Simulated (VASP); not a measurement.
# Pd16I in VASP: further runs

The runs below take Pd16I through single point, with LDA.

Everything below comes from runs of VASP 6.6.1. Logs are shortened: lines on timing, memory, paths and dates and some standing lists are left out, and cuts for length are marked.

## (1) The cell of the first run

The cell holds a slab with vacuum, 17 atoms: a = 7.780 Å, b = 5.501 Å, c = 17.126 Å, α = 90.00°, β = 90.00°, γ = 90.00°.

## (2) Single point, LDA

INCAR

```
PREC     = Accurate       # precision mode
ENCUT    = 520            # plane-wave cutoff, eV
EDIFF    = 1E-6           # SCF threshold, eV
ISMEAR   = 0              # smearing method
SIGMA    = 0.15           # smearing width, eV
LREAL    = Auto         
LASPH    = T              # aspherical terms in the spheres
NELM     = 100            # most SCF steps
ALGO     = Normal         # electronic algorithm
ISIF     = 2              # what is computed and relaxed
LWAVE    = F              # write WAVECAR
LCHARG   = F              # write CHGCAR
GGA      = CA             # functional
NBANDS   = 98             # bands
```

KPOINTS

```
Automatic mesh
0
Gamma
  2 3 1
```

POSCAR

```
Pd16I
1.0
    7.7800000000      0.0000000000      0.0000000000
    0.0000000000      5.5012910000      0.0000000000
    0.0000000000      0.0000000000     17.1259680000
Pd I
16 1
Direct
    0.2500000000      0.2500000000      0.0583909000
    0.7500000000      0.2500000000      0.0583909000
    0.2500000000      0.7500000000      0.0583909000
    0.7500000000      0.7500000000      0.0583909000
   -0.0034407193     -0.0020501970      0.1271608525
    0.5031647163     -0.0020082248      0.1271844440
   -0.0033378107      0.5006906805      0.1270856217
    0.5030526222      0.5006238772      0.1270961549
    0.2494511180      0.2478059648      0.2058623659
    0.7497088513      0.2472043075      0.2137263538
    0.2494794341      0.7477544530      0.2107968049
    0.7495713205      0.7469211803      0.2153472230
   -0.0003965911     -0.0064688100      0.2863482774
    0.4991996409     -0.0064962102      0.2862639140
   -0.0002440645      0.5002213220      0.2863180047
    0.4989874177      0.5000068565      0.2862283329
    0.2491881772      0.2463419983      0.3583402958
```

Potentials or basis: VASP PAW LDA potentials, release 64 (Pd, I).

Command:

```bash
cat potpaw_LDA.64/Pd/POTCAR potpaw_LDA.64/I/POTCAR > POTCAR
mpirun -np 1 vasp_std > vasp.out
```

OUTCAR:

```text
PREC = Accurate
   ENCUT = 520
   EDIFF = 1E-6
   ISMEAR = 0
   LREAL = Auto
   LASPH = T
   NELM = 100
   ISIF = 2
   GGA = CA

 ion  position               nearest neighbor table
   1  0.250  0.250  0.058-   9 2.53   8 2.68   7 2.68   6 2.68   5 2.68   3 2.75   3 2.75
   2  0.750  0.250  0.058-   7 2.64   8 2.64   5 2.64   6 2.65  10 2.66   4 2.75   4 2.75
   3  0.250  0.750  0.058-  11 2.61   6 2.67   5 2.67   8 2.67   7 2.67   1 2.75   1 2.75
   4  0.750  0.750  0.058-   5 2.63   6 2.63   7 2.64   8 2.64  12 2.69   2 2.75   2 2.75
   5  0.997  0.998  0.127-   4 2.63   2 2.64   3 2.67   1 2.68  13 2.73   7 2.74   9 2.75   7 2.77
                            10 2.79  11 2.80  12 2.81
   6  0.503  0.998  0.127-   4 2.63   2 2.65   3 2.67   1 2.68  14 2.72   8 2.74   9 2.76   8 2.77
                            10 2.78  11 2.80  12 2.80
   7  0.997  0.501  0.127-   4 2.64   2 2.64   3 2.67   1 2.68  15 2.73   5 2.74   9 2.76   5 2.77
                            11 2.79  12 2.80  10 2.80
   8  0.503  0.501  0.127-   4 2.64   2 2.64   3 2.67   1 2.68  16 2.73   6 2.74   6 2.77   9 2.77
                            11 2.79  12 2.79  10 2.80
   9  0.249  0.248  0.206-   1 2.53  17 2.61  11 2.75  11 2.75   5 2.75  16 2.75   6 2.76  15 2.76
                             7 2.76  14 2.76  13 2.76   8 2.77
  10  0.750  0.247  0.214-   2 2.66  15 2.70  13 2.70  16 2.70  14 2.70  12 2.75  12 2.75   6 2.78
                             5 2.79   8 2.80   7 2.80
  11  0.249  0.748  0.211-   3 2.61  14 2.70  13 2.70  16 2.70  15 2.70   9 2.75   9 2.75   7 2.79
                             8 2.79   5 2.80   6 2.80
  12  0.750  0.747  0.215-  13 2.67  15 2.67  14 2.67  16 2.67   4 2.69  10 2.75  10 2.75   8 2.79
                             7 2.80   6 2.80   5 2.81
  13  1.000  0.994  0.286-  12 2.67  17 2.69  10 2.70  11 2.70  15 2.71   5 2.73   9 2.76  15 2.79

  14  0.499  0.994  0.286-  12 2.67  17 2.69  11 2.70  10 2.70  16 2.71   6 2.72   9 2.76  16 2.79

  15  1.000  0.500  0.286-  12 2.67  17 2.69  10 2.70  11 2.70  13 2.71   7 2.73   9 2.76  13 2.79

  16  0.499  0.500  0.286-  12 2.67  17 2.69  10 2.70  11 2.70  14 2.71   8 2.73   9 2.75  14 2.79

  17  0.249  0.246  0.358-   9 2.61  13 2.69  15 2.69  14 2.69  16 2.69

  LATTYP: Found a simple orthorhombic cell.
 ALAT       =     5.5012910000
 B/A-ratio  =     1.4142135001
 C/A-ratio  =     3.1130816385

  Lattice vectors:

 A1 = (   0.0000000000,  -5.5012910000,   0.0000000000)
 A2 = (   7.7800000000,   0.0000000000,   0.0000000000)
 A3 = (   0.0000000000,   0.0000000000,  17.1259680000)

Analysis of symmetry for initial positions (statically):
=====================================================================
 Subroutine PRICEL returns:
 Original cell was already a primitive cell.

 Routine SETGRP: Setting up the symmetry group for a
 simple orthorhombic supercell.

 Subroutine GETGRP returns: Found  1 space group operations
 (whereof  1 operations were pure point group operations)
 out of a pool of  8 trial point group operations.

The static configuration has the point symmetry C_1 .

Analysis of symmetry for dynamics (positions and initial velocities):
=====================================================================
 Subroutine PRICEL returns:
 Original cell was already a primitive cell.

 Routine SETGRP: Setting up the symmetry group for a
 simple orthorhombic supercell.

 Subroutine GETGRP returns: Found  1 space group operations
 (whereof  1 operations were pure point group operations)
 out of a pool of  8 trial point group operations.

The dynamic configuration has the point symmetry C_1 .

 Subroutine INISYM returns: Found  1 space group operations
 (whereof  1 operations are pure point group operations),
 and found     1 'primitive' translations

----------------------------------------------------------------------------------------

                                     Primitive cell

  volume of cell :     732.9922

  direct lattice vectors                    reciprocal lattice vectors
     7.780000000  0.000000000  0.000000000     0.128534704  0.000000000  0.000000000
     0.000000000  5.501291000  0.000000000     0.000000000  0.181775514  0.000000000
     0.000000000  0.000000000 17.125968000     0.000000000  0.000000000  0.058390860

  length of vectors
     7.780000000  5.501291000 17.125968000     0.128534704  0.181775514  0.058390860

  position of ions in fractional coordinates (direct lattice)
     0.250000000  0.250000000  0.058390900
     0.750000000  0.250000000  0.058390900
     0.250000000  0.750000000  0.058390900
     0.750000000  0.750000000  0.058390900
     0.996559281  0.997949803  0.127160852
     0.503164716  0.997991775  0.127184444
[... 9 lines left out ...]
     0.498987418  0.500006857  0.286228333
     0.249188177  0.246341998  0.358340296

  ion indices of the primitive-cell ions
   primitive index   ion index
                 1           1
                 2           2
                 3           3
                 4           4
                 5           5
                 6           6
[... 9 lines left out ...]
                16          16
                17          17

----------------------------------------------------------------------------------------

 KPOINTS: Automatic mesh

Automatic generation of k-mesh.
 Grid dimensions read from file:
 generate k-points for:    2    3    1

 Generating k-lattice:

  Cartesian coordinates                     Fractional coordinates (reciprocal lattice)
     0.064267352  0.000000000  0.000000000     0.500000000  0.000000000  0.000000000
     0.000000000  0.060591838  0.000000000     0.000000000  0.333333333  0.000000000
     0.000000000  0.000000000  0.058390860     0.000000000  0.000000000  1.000000000

  Length of vectors
     0.064267352  0.060591838  0.058390860

  Shift w.r.t. Gamma in fractional coordinates (k-lattice)
     0.000000000  0.000000000  0.000000000

 Subroutine IBZKPT returns following result:
 ===========================================

 Found      4 irreducible k-points:

 Following reciprocal coordinates:
            Coordinates               Weight
  0.000000  0.000000  0.000000      1.000000
  0.500000  0.000000  0.000000      1.000000
  0.000000  0.333333  0.000000      2.000000
  0.500000  0.333333  0.000000      2.000000
   k-points           NKPTS =      4   k-points in BZ     NKDIM =      4   number of bands    NBANDS=     98
   number of dos      NEDOS =    301   number of ions     NIONS =     17
   total plane-waves  NPLWV = 322560
   dimension x,y,z NGX =    60 NGY =   42 NGZ =  128
   dimension x,y,z NGXF=   120 NGYF=   84 NGZF=  256
   ions per type =              16   1
   NGX,Y,Z   is equivalent  to a cutoff of  12.82, 12.69, 12.43 a.u.
   NGXF,Y,Z  is equivalent  to a cutoff of  25.64, 25.38, 24.85 a.u.
 SYSTEM =  unknown system
   PREC   = accura    normal or accurate (medium, high low for compatibility)
   ISTART =      0    job   : 0-new  1-cont  2-samecut
   ICHARG =      2    charge: 1-file 2-atom 10-const
   ISPIN  =      1    spin polarized calculation?
   LNONCOLLINEAR =      F non collinear calculations
   LSORBIT =      F    spin-orbit coupling
   LASPH  =      T    aspherical Exc in radial PAW
   ENCUT  =  520.0 eV  38.22 Ry    6.18 a.u.  14.47 10.23 31.84*2*pi/ulx,y,z
   NELM   =    100;   NELMIN=  2; NELMDL= -5     # of ELM steps
   EDIFF  = 0.1E-05   stopping-criterion for ELM
   LREAL  =      T    real-space projection
   EDIFFG = 0.1E-04   stopping-criterion for IOM
   NSW    =      0    number of steps for IOM
   IBRION =     -1    ionic relax: 0-MD 1-quasi-New 2-CG
   NFREE  =      0    steps in history (QN), initial steepest desc. (CG)
   ISIF   =      2    stress and relaxation
   ISYM   =      2    0-nonsym 1-usesym 2-fastsym
   POTIM  = 0.5000    time-step for ionic-motion
   TEBEG  =    0.0;   TEEND  =   0.0 temperature during run
   PSTRESS=    0.0 pullay stress
   NELECT =     167.0000    total number of electrons
   NUPDOWN=      -1.0000    fix difference up-down
   EMIN   =  10.00;   EMAX   =-10.00  energy-range for DOS
   EFERMI =   0.00;   METHOD = LEGACY
   ISMEAR =     0;   SIGMA  =   0.15  broadening in eV -4-tet -1-fermi 0-gaus
   EFERMI_NEDOS =   21; number of points for ismear=-14 and -15
   IALGO  =     38    algorithm
   IMIX   =      4    mixing-type and parameters
     AMIX     =   0.40;   BMIX     =  1.00
     AMIX_MAG =   1.60;   BMIX_MAG =  1.00
  volume/ion in A,a.u.               =      43.12       290.97
  Fermi-wavevector in a.u.,A,eV,Ry     =   0.999878  1.889496 13.602519  0.999757
  Thomas-Fermi vector in A             =   2.132198
   LORBIT       =      0    0 simple, 1 ext, 2 COOP (PROOUT), +10 PAW based schemes
   GGA     = CA    functional components
   LHFCALC =     F    Hartree Fock is set to
   AEXX    =    0.0000 exact exchange contribution
   IVDW    =     0    specifies the selected vdW correction
   LEPSILON=     F    determine dielectric tensor
   LRPA    =     F    only Hartree local field effects (RPA)
 non-spin polarized calculation
 Gauss-broadening in eV      SIGMA  =   0.15
  energy-cutoff  :      520.00
  volume of cell :      732.99
 maximum number of plane-waves:     19755
 NGX is ok and might be reduce to    60
   NGX = 29   NGY = 21   NGZ = 63

 number of electron     167.0000035 magnetization

 Free energy of the ion-electron system (eV)
  ---------------------------------------------------
  ext. energy  EPLUGINS =         0.00000000
  ---------------------------------------------------
  free energy    TOTEN  =       -96.58748791 eV

  energy without entropy =      -96.17489975  energy(sigma->0) =      -96.38119383

 E-fermi :   0.1166     XC(G=0):  -5.7752

 val. band max:        0.1036896850   @ k =   0.0000   0.0000   0.0000
 cond. band min:       0.1209730087   @ k =   0.0000   0.0000   0.0000
 fundamental gap:      0.0172833237
 Fermi energy:         0.1165877275

 k-point     1 :       0.0000    0.0000    0.0000
  band No.  band energies     occupation
      1     -14.1840      2.00000
      2      -6.2486      2.00000
      3      -5.8247      2.00000
      4      -5.3719      2.00000
      5      -5.2529      2.00000
      6      -4.9704      2.00000
[... 381 lines left out ...]
     94       3.0584      0.00000
     95       3.4792      0.00000
 [bands above 95 left out]

------------------------ aborting loop because EDIFF is reached ----------------------------------------

  FORCE on cell =-STRESS in cart. coord.  units (eV):
  Direction    XX          YY          ZZ          XY          YZ          ZX
  --------------------------------------------------------------------------------------
  -------------------------------------------------------------------------------------
  Total      -13.3196452    -17.7885595      0.1674374      0.0030914      0.0368114      0.0845473
  in kB      -29.1141353    -38.8823066      0.3659855      0.0067573      0.0804625      0.1848038
  external PRESSURE =     -22.5434855 kB  Pullay stress =       0.0000000 kB

 VOLUME and BASIS-vectors are now :
 -----------------------------------------------------------------------------
  energy-cutoff  :      520.00
  volume of cell :      732.99
      direct lattice vectors                 reciprocal lattice vectors
     7.780000000  0.000000000  0.000000000     0.128534704  0.000000000  0.000000000
     0.000000000  5.501291000  0.000000000     0.000000000  0.181775514  0.000000000
     0.000000000  0.000000000 17.125968000     0.000000000  0.000000000  0.058390860

 POSITION                                       TOTAL-FORCE (eV/Angst)
 -----------------------------------------------------------------------------------
      1.94500      1.37532      1.00000        -0.003059     -0.006266     -0.236377
      5.83500      1.37532      1.00000        -0.005873     -0.004371      0.078651
      1.94500      4.12597      1.00000        -0.003821      0.002195     -0.034619
      5.83500      4.12597      1.00000        -0.007416     -0.004138      0.165279
      7.75323      5.49001      2.17775         0.002085      0.010234     -0.011397
      3.91462      5.49024      2.17816        -0.002223      0.011291     -0.015047
[... 9 lines left out ...]
      3.88212      2.75068      4.90194        -0.002032     -0.001921      0.021555
      1.93868      1.35520      6.13692         0.007201     -0.000418      0.017042
 -----------------------------------------------------------------------------------
    total drift:                                0.006683      0.000267     -0.018190

  FREE ENERGIE OF THE ION-ELECTRON SYSTEM (eV)
  ---------------------------------------------------
  free  energy   TOTEN  =       -96.5874879091 eV

  energy  without entropy=      -96.1748997508  energy(sigma->0) =      -96.38119383
```

Run time: 7.3 min. Hardware: 1 thread of Intel Xeon 6975P-C (Granite Rapids), shared host; peak memory 0.61 GiB.

Results:

```
Free energy            : -96.5875 eV
Largest force          : 0.236 eV/Å
Band gap on the k mesh : zero (an odd number of electrons rules out a gap without spin polarisation)
```

Forces in eV/Å, atoms in the order of the input:
```
Pd  -0.003 -0.006 -0.236
Pd  -0.006 -0.004  0.079
Pd  -0.004  0.002 -0.035
Pd  -0.007 -0.004  0.165
Pd   0.002  0.010 -0.011
Pd  -0.002  0.011 -0.015
Pd   0.000 -0.014 -0.011
Pd  -0.001 -0.014 -0.013
Pd   0.006  0.000 -0.029
Pd  -0.009  0.004 -0.004
Pd   0.003  0.001  0.006
Pd  -0.002  0.008  0.003
Pd   0.009  0.005  0.020
Pd  -0.002  0.008  0.023
Pd   0.012 -0.005  0.019
Pd  -0.002 -0.002  0.022
I    0.007  0.000  0.017
```

Caveat: the k points lie up to 0.40 Å⁻¹ apart, too coarse for converged energies and pressures of a metal; there is no dipole correction, which matters where the two faces differ; spin-orbit coupling is left out, which moves the levels of the heavy elements.

## (3) Single point, LDA

INCAR

```
ALGO     = Normal         # electronic algorithm
EDIFF    = 1E-6           # SCF threshold, eV
ENCUT    = 520            # plane-wave cutoff, eV
GGA      = CA             # functional
ISIF     = 2              # what is computed and relaxed
ISMEAR   = 0              # smearing method
LASPH    = T              # aspherical terms in the spheres
LCHARG   = F              # write CHGCAR
LREAL    = Auto         
LWAVE    = F              # write WAVECAR
NBANDS   = 98             # bands
NELM     = 100            # most SCF steps
PREC     = Accurate       # precision mode
SIGMA    = 0.15           # smearing width, eV
```

KPOINTS

```
k-points
0
Gamma
  2 3 1
```

POSCAR

```
Pd16I
1.0
    7.7800000000      0.0000000000      0.0000000000
    0.0000000000      5.5012910000      0.0000000000
    0.0000000000      0.0000000000     17.1259680000
Pd I
16 1
Direct
    0.2500000000      0.2499999900      0.0583908600
    0.7500000000      0.2499999900      0.0583908600
    0.2500000000      0.7499999700      0.0583908600
    0.7500000000      0.7499999700      0.0583908600
   -0.0032783881     -0.0005565932      0.1270412032
    0.5033176511     -0.0003592253      0.1269774889
   -0.0033769673      0.5019831373      0.1271322112
    0.5033785741      0.5021533773      0.1270837787
    0.2501304240      0.2527184466      0.2057143205
    0.7501332547      0.2533905948      0.2138037899
    0.2501679341      0.7526998241      0.2107716277
    0.7501215297      0.7537015348      0.2154752027
    0.0008943427      0.0007452875      0.2863326825
    0.4994812643      0.0006962639      0.2862816940
    0.0005813793      0.5072281755      0.2864062540
    0.4997729976      0.5071865880      0.2863745241
    0.2502191815      0.2549163613      0.3584046344
```

Potentials or basis: VASP PAW LDA potentials, release 64 (Pd, I).

Command:

```bash
cat potpaw_LDA.64/Pd/POTCAR potpaw_LDA.64/I/POTCAR > POTCAR
mpirun -np 1 vasp_std > vasp.out
```

Run time: 8.6 min. Hardware: 1 thread of Intel Xeon 6975P-C (Granite Rapids), shared host; peak memory 0.61 GiB.

It converged, with:

```yaml
Free_energy: -96.5876 eV
Largest_force: 0.254 eV/Å
Band_gap_on_the_k_mesh: zero (an odd number of electrons rules out a gap without spin polarisation)
```

Forces in eV/Å, atoms in the order of the input:
```
Pd  -0.002  0.006 -0.254
Pd   0.002  0.006  0.076
Pd  -0.002 -0.002 -0.033
Pd   0.002  0.003  0.168
Pd   0.007  0.010 -0.003
Pd  -0.003  0.004  0.001
Pd   0.005 -0.001 -0.002
Pd   0.002 -0.006  0.002
Pd  -0.001 -0.003 -0.003
Pd   0.000 -0.003 -0.004
Pd  -0.004  0.002  0.000
Pd   0.001 -0.004 -0.002
Pd  -0.001 -0.002  0.010
Pd  -0.001  0.000  0.013
Pd  -0.003 -0.004  0.009
Pd   0.000 -0.005  0.010
I    0.001 -0.002  0.012
```

Levels at points of the mesh, in eV from the Fermi level:
```csv
k point,band 79,band 80,band 81,band 82,band 83,band 84,band 85,band 86
"(0.00, 0.00, 0.00)",-0.10,-0.01,0.00,0.02,0.04,0.04,0.09,0.11
"(0.50, 0.00, 0.00)",-0.03,-0.02,0.02,0.03,0.09,0.09,0.11,0.14
```

Caveat: the k points lie up to 0.40 Å⁻¹ apart, too coarse for converged energies and pressures of a metal; there is no dipole correction, which matters where the two faces differ; spin-orbit coupling is left out, which moves the levels of the heavy elements.
